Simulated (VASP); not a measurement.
OSZICAR of a VASP run on W16:

OSZICAR:
```
       N       E                     dE             d eps       ncg     rms          rms(c)
DAV:   1    -0.196604845466E+03   -0.19660E+03   -0.27217E-03  2919   0.160E-01    0.840E-02
DAV:   2    -0.196605263700E+03   -0.41823E-03   -0.14809E-02  2967   0.376E-01    0.137E-01
DAV:   3    -0.196604388063E+03    0.87564E-03   -0.49092E-03  3038   0.240E-01    0.153E-02
DAV:   4    -0.196604408808E+03   -0.20744E-04   -0.26479E-04  2870   0.496E-02    0.657E-03
DAV:   5    -0.196604410347E+03   -0.15394E-05   -0.95190E-06  2342   0.107E-02    0.484E-03
DAV:   6    -0.196604411480E+03   -0.11330E-05   -0.13221E-06  1397   0.435E-03    0.193E-03
DAV:   7    -0.196604412318E+03   -0.83821E-06   -0.57624E-07  1266   0.317E-03
   1 F= -.19660441E+03 E0= -.19660340E+03  d E =-.302340E-02
```

**Question.** Which electronic solver shows in the log?

**Answer.** It is blocked Davidson (ALGO = Normal, or the opening steps of other solvers). The INCAR had ALGO = Normal.

**Question.** Can the final energy be trusted as converged?

**Answer.** The calculation finished and met its thresholds. It stopped with EDIFF = 1E-6, NELM = 100 (PBE GGA, plane waves, VASP's PBE PAW potentials (set 64)).

The cell is a thin slab with vacuum, built from W (bcc): (110) face.
